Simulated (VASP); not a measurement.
Consider the following.

```xyz
6
Lattice="2.7378 0.0000 0.0000 0.0000 2.7378 0.0000 0.0000 0.0000 26.7398" Properties=species:S:1:pos:R:3 pbc="T T T"
Ir     0.0000     1.3689     8.5301
Ir     1.3689     0.0000    10.4660
Ir     0.0000     1.3689    12.4020
Ir     1.3689     0.0000    14.3379
Ir     0.0000     1.3689    16.2738
Ir     1.3689     0.0000    18.2097
```

All values below come from PBE GGA, VASP's PBE PAW potentials (set 64) (plane waves; VASP). Numerical set-up: PREC = Normal, EDIFF = 1E-5, 400 eV cut-off, 10×10×1 Γ-centred mesh, first-order Methfessel-Paxton smearing of 0.10 eV, potentials Ir.

Task: The ions are relaxed. Predict the relaxed structure.

Result: 
```xyz
6
Lattice="2.7378 0.0000 0.0000 0.0000 2.7378 0.0000 0.0000 0.0000 26.7398" Properties=species:S:1:pos:R:3 pbc="T T T"
Ir     2.7378     1.3689     8.6101
Ir     1.3689     0.0000    10.4463
Ir     0.0000     1.3689    12.3933
Ir     1.3689     0.0000    14.3465
Ir     0.0000     1.3689    16.2935
Ir     1.3689     0.0000    18.1298
```

Task: How much energy does the relaxation gain?

Result: The energy (σ→0) changes by -17.3 meV/atom, in 8 ionic steps.

The cell is a thin slab with vacuum, built from Ir (fcc): (100) face.
